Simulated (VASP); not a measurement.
OSZICAR of a VASP run on Na:

**OSZICAR**
```
       N       E                     dE             d eps       ncg     rms           ort
SDA:   1    -0.201137028638E+00   -0.20114E+00    0.00000E+00     8   0.640E-08   0.000E+00
CGA:   2    -0.201137031633E+00   -0.29955E-08   -0.28394E-08     8   0.398E-09   0.287E-09
   1 F= -.20113703E+00 E0= -.20113703E+00  d E =-.111345E-26  mag=     1.0000
```

### Question
Which electronic solver shows in the log?

### Answer
It is steepest descent (the opening step of the all-band solvers) and then all-band conjugate gradients (ALGO = All or Conjugate). The INCAR had ALGO = All.

### Question
How was spin treated?

### Answer
Collinear spin (ISPIN = 2): the summary line carries one mag value, 1.00 μB in the cell.

### Question
Can the final energy be trusted as converged?

### Answer
Self-consistency was reached. It stopped with EDIFF = 1E-6, NELM = 200 (LDA (Ceperley-Alder, Perdew-Zunger), plane waves, VASP's LDA PAW potentials (set 64)). The run started from an earlier run's orbitals (WAVECAR), which is why two steps were enough.

The cell is a free atom in a box. The total moment is imposed (NUPDOWN = 1), and it fits sodium's ground state, a doublet with one unpaired 3s electron.
